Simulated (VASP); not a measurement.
Level of theory: PBE GGA, VASP's PBE PAW potentials (set 64) (plane waves; VASP 6.6.1).

A VASP calculation is set up with these files.

File KPOINTS:
```
Automatic mesh
0
Gamma
1 1 1
0 0 0
```

File POSCAR:
```
Ga31As32
1
   11.5222104216     0.0000000000     0.0000000000
    0.0000000000    11.5222104216     0.0000000000
    0.0000000000     0.0000000000    11.5222104216
Ga As
31 32
Direct
  0.5000926955   0.0002757713   0.0002575891
  0.7490713840   0.2508605499   0.9991908136
  0.7492240319   0.9991400982   0.2508977502
  0.0000478904   0.9998909926   0.0000526571
  0.2511335322   0.2508179238   0.0010519562
  0.5000144724   0.5001269087   0.0003013584
  0.7490462475   0.7488401070   0.0009006466
  0.2513325895   0.0011479920   0.2513205051
  0.5050864554   0.2548362433   0.2549461745
  0.7454809175   0.4948902314   0.2546642456
  0.5000270774   0.0002545584   0.5002441568
  0.7453445620   0.2548081164   0.4950527940
  0.7488342555   0.0010265170   0.7489561211
  0.9999450950   0.4995657843   0.0002012479
  0.2510634566   0.7489799519   0.9992845392
  0.0009054299   0.2507464811   0.2509947457
  0.2541176593   0.5041692155   0.2542601572
  0.4958072968   0.7458620775   0.2541779257
  0.9999926985   0.0002144684   0.4999985207
  0.2545633166   0.2546137381   0.5048604599
  0.7460972092   0.7459883001   0.5041160620
  0.2509576725   0.9991601723   0.7492498074
  0.4953987164   0.2546176090   0.7455416224
  0.7458047071   0.5040806013   0.7458549691
  0.9993132384   0.7490220858   0.2510694970
  0.0000709778   0.5001159621   0.5002158487
  0.2540743217   0.7458977339   0.4957828956
  0.9991720480   0.2508945775   0.7491398073
  0.2542903962   0.4952745158   0.7458569011
  0.5042270393   0.7458822311   0.7460469798
  0.0007431564   0.7489302268   0.7491661806
  0.6251508686   0.1253605182   0.1254488527
  0.8748070792   0.3748051157   0.1253118287
  0.8747480326   0.1253046036   0.3749911815
  0.1253056794   0.1251463220   0.1253236379
  0.3756121888   0.3753745687   0.1267807439
  0.6247534063   0.6245224959   0.1266463037
  0.8748441935   0.8747480963   0.1252423760
  0.3756516945   0.1269534624   0.3756845030
  0.6146591212   0.3859918044   0.3857686926
  0.8736310277   0.6245540154   0.3753230931
  0.6245976697   0.1269349001   0.6245223379
  0.8735547249   0.3753385730   0.6245751974
  0.8747863551   0.1252034271   0.8748390929
  0.1251700805   0.6251095304   0.1252310679
  0.3749475030   0.8749830887   0.1252978977
  0.1264215009   0.3753335079   0.3755668584
  0.3838734499   0.6163452857   0.3840351357
  0.6246244608   0.8737925233   0.3754387423
  0.1252640802   0.1252581042   0.6252269485
  0.3847426283   0.3853999111   0.6154495187
  0.6165451925   0.6167885986   0.6164916246
  0.8748414131   0.8749901748   0.6251673967
  0.3750252314   0.1253277838   0.8748116224
  0.6245013655   0.3754416721   0.8737322968
  0.8747878747   0.6249757021   0.8749012834
  0.1252294771   0.8750527483   0.3750359509
  0.1264546132   0.6246493100   0.6248457971
  0.3753515787   0.8736956652   0.6247365688
  0.1251923156   0.3748752688   0.8750149069
  0.3753446698   0.6246000576   0.8737623891
  0.6250586274   0.8749659578   0.8749882061
  0.1251943489   0.8747764648   0.8749040109
```

INCAR:
```
SYSTEM=Ga31As32
PREC=Normal; ENCUT=400; LREAL=Auto
LASPH=.TRUE.; ISYM=0; NELECT=255.0
EDIFF=1E-6; NELM=100; NELMIN=4
ALGO=Fast; LMAXMIX=4
ISMEAR=0; SIGMA=0.05
GGA=PE
ISPIN=2; MAGMOM=63*0.0476; NUPDOWN=3
LWAVE=.TRUE.; LCHARG=.FALSE.; LORBIT=11
LHYPERFINE=.TRUE.
```

POTCAR, in this order: Ga As (PBE.64 set). Program: vasp_gam. Read from the step before: WAVECAR.

What VASP printed:

**OSZICAR**
```
       N       E                     dE             d eps       ncg     rms          rms(c)
DAV:   1    -0.248777444648E+03   -0.24878E+03   -0.54572E-05   792   0.156E-02    0.761E-03
RMM:   2    -0.248777440609E+03    0.40393E-05   -0.13811E-05   698   0.638E-03    0.323E-03
RMM:   3    -0.248777440237E+03    0.37156E-06   -0.64300E-06   580   0.336E-03    0.239E-03
RMM:   4    -0.248777440240E+03   -0.31177E-08   -0.15099E-06   465   0.162E-03
   1 F= -.24877744E+03 E0= -.24875860E+03  d E =-.376890E-01  mag=     3.0000
```

**OUTCAR**
```
------------------------ aborting loop because EDIFF is reached ----------------------------------------
  FORCE on cell =-STRESS in cart. coord.  units (eV):
  Direction    XX          YY          ZZ          XY          YZ          ZX
  --------------------------------------------------------------------------------------
  Total       18.5921614     18.5028124     18.5335326     -0.1173084      0.0798000     -0.5243293
  in kB       19.4730086     19.3794265     19.4116022     -0.1228662      0.0835807     -0.5491706
  external PRESSURE =      19.4213458 kB  Pullay stress =       0.0000000 kB
  volume of cell :     1529.70
      direct lattice vectors                 reciprocal lattice vectors
    11.522210422  0.000000000  0.000000000     0.086788903  0.000000000  0.000000000
     0.000000000 11.522210422  0.000000000     0.000000000  0.086788903  0.000000000
     0.000000000  0.000000000 11.522210422     0.000000000  0.000000000  0.086788903
 POSITION                                       TOTAL-FORCE (eV/Angst)
 -----------------------------------------------------------------------------------
      5.76217      0.00318      0.00297         0.002314     -0.001212     -0.001005
      8.63096      2.89047     11.51289        -0.001713     -0.000078      0.001471
      8.63272     11.51230      2.89090        -0.005398      0.001082      0.005338
      0.00055     11.52095      0.00061         0.000168     -0.002574      0.001414
      2.89361      2.88998      0.01212        -0.003193     -0.000702     -0.008848
      5.76127      5.76257      0.00347        -0.001077     -0.002048      0.002204
      8.63067      8.62829      0.01038         0.002901      0.006029     -0.007818
      2.89591      0.01323      2.89577        -0.002195     -0.012331     -0.000608
      5.81971      2.93628      2.93754         0.003451      0.007032      0.002619
      8.58959      5.70223      2.93430        -0.002298      0.004924     -0.003357
      5.76142      0.00293      5.76392         0.001773     -0.000334      0.000701
      8.58802      2.93595      5.70410        -0.001080     -0.001302     -0.001215
      8.62823      0.01183      8.62963         0.004025     -0.012211      0.004525
     11.52158      5.75610      0.00232         0.000955     -0.004312     -0.000008
      2.89281      8.62990     11.51397        -0.006728      0.006680      0.008437
      0.01043      2.88915      2.89201        -0.003127      0.003220     -0.000200
      2.92800      5.80914      2.92964        -0.000646     -0.000413      0.000901
      5.71280      8.59398      2.92869         0.000698      0.003349     -0.002405
     11.52213      0.00247      5.76109         0.001590      0.000547      0.002498
      2.93313      2.93371      5.81711         0.002575      0.003459      0.004432
      8.59669      8.59543      5.80853        -0.000689      0.003172     -0.002134
      2.89159     11.51253      8.63301         0.003544     -0.000289     -0.005803
      5.70809      2.93376      8.59029        -0.012687      0.003683      0.001056
      8.59332      5.80812      8.59390         0.010071     -0.002312      0.010343
     11.51430      8.63039      2.89288         0.004024      0.000574     -0.003311
      0.00082      5.76244      5.76359        -0.001063     -0.000619     -0.002323
      2.92750      8.59439      5.71251         0.002864     -0.001691     -0.004934
     11.51267      2.89086      8.63175         0.000807      0.004423     -0.006140
      2.92999      5.70666      8.59392         0.002375      0.001298      0.005514
      5.80981      8.59421      8.59611         0.000220      0.008734      0.004373
      0.00856      8.62933      8.63205         0.002102      0.000591     -0.003983
      7.20312      1.44443      1.44545        -0.005801      0.003473     -0.001485
     10.07971      4.31858      1.44387        -0.001912      0.005759      0.001464
     10.07903      1.44379      4.32073        -0.002660     -0.000754      0.003256
      1.44380      1.44196      1.44401         0.002869      0.005032      0.002635
      4.32788      4.32514      1.46079        -0.005158     -0.002845     -0.005356
      7.19854      7.19588      1.45925         0.003428      0.006490     -0.004899
     10.08014     10.07903      1.44307        -0.002361     -0.003085      0.003340
      4.32834      1.46278      4.32872        -0.002473     -0.008440     -0.002248
      7.08223      4.44748      4.44491        -0.006134      0.000137     -0.006678
     10.06616      7.19624      4.32455         0.002612      0.000742     -0.000446
      7.19675      1.46257      7.19588         0.001097     -0.008141      0.007120
     10.06528      4.32473      7.19649         0.001687     -0.002141      0.004141
     10.07947      1.44262     10.08008        -0.003024      0.002812     -0.000930
      1.44224      7.20264      1.44294         0.002346     -0.006912     -0.000137
      4.32022     10.08174      1.44371         0.003286      0.000429     -0.000706
      1.45666      4.32467      4.32736        -0.000903      0.001505     -0.001900
      4.42307      7.10166      4.42493         0.002756     -0.012595      0.003097
      7.19705     10.06802      4.32588         0.000641      0.001521     -0.000312
      1.44332      1.44325      7.20400         0.003122      0.003823     -0.007716
      4.43309      4.44066      7.09134         0.008798      0.012592     -0.000962
      7.10396      7.10677      7.10335        -0.012306     -0.010981     -0.005351
     10.08011     10.08182      7.20331         0.001791     -0.000132     -0.001963
      4.32112      1.44405     10.07976         0.001347     -0.003941      0.003531
      7.19564      4.32592     10.06733         0.002339     -0.003441      0.000887
     10.07949      7.20110     10.08080         0.003956     -0.003185      0.003246
      1.44292     10.08254      4.32124        -0.002958     -0.000309     -0.000248
      1.45704      7.19734      7.19960        -0.003868      0.004645      0.001164
      4.32488     10.06691      7.19835         0.000377      0.002579      0.002635
      1.44249      4.31939     10.08211        -0.000164      0.001313      0.002602
      4.32480      7.19677     10.06767        -0.000618      0.000074      0.001496
      7.20206     10.08154     10.08180        -0.001672      0.001775      0.002237
      1.44252     10.07936     10.08083         0.004999     -0.004173     -0.003246
 -----------------------------------------------------------------------------------
    total drift:                               -0.015552      0.055465     -0.024648
  FREE ENERGIE OF THE ION-ELECTRON SYSTEM (eV)
  ---------------------------------------------------
  free  energy   TOTEN  =      -248.7774402402 eV

  energy  without entropy=     -248.7397512661  energy(sigma->0) =     -248.75859575

 total charge

# of ion       s       p       d       tot
------------------------------------------
    1        1.079   1.135   0.124   2.337
    2        1.078   1.136   0.124   2.338
    3        1.078   1.137   0.124   2.339
    4        1.083   1.133   0.123   2.339
    5        1.078   1.135   0.124   2.337
    6        1.081   1.137   0.124   2.342
    7        1.078   1.136   0.124   2.337
    8        1.078   1.135   0.123   2.337
    9        1.081   1.119   0.120   2.320
   10        1.081   1.121   0.120   2.321
   11        1.081   1.136   0.124   2.341
   12        1.081   1.120   0.120   2.321
   13        1.078   1.135   0.123   2.336
   14        1.079   1.135   0.124   2.337
   15        1.078   1.136   0.124   2.338
   16        1.078   1.137   0.124   2.338
   17        1.081   1.122   0.120   2.323
   18        1.080   1.123   0.121   2.324
   19        1.079   1.135   0.124   2.337
   20        1.081   1.120   0.120   2.321
   21        1.080   1.125   0.121   2.326
...
```
(Selected blocks of OUTCAR.)

The cell is charged, with a uniform compensating background.  The supercell is sampled at Γ alone, which is coarse: total energies, pressure and levels can be off, energies of defects by several tenths of an eV.

The cell is a supercell with a defect, built from GaAs (zinc blende): vac_Ga, charge -2. Its total moment is held at 3 μB by NUPDOWN, a high-spin state set by hand. With one hole in the vacancy's levels, the usual state is a doublet (1 μB), so this energy shouldn't be taken as the ground state's.
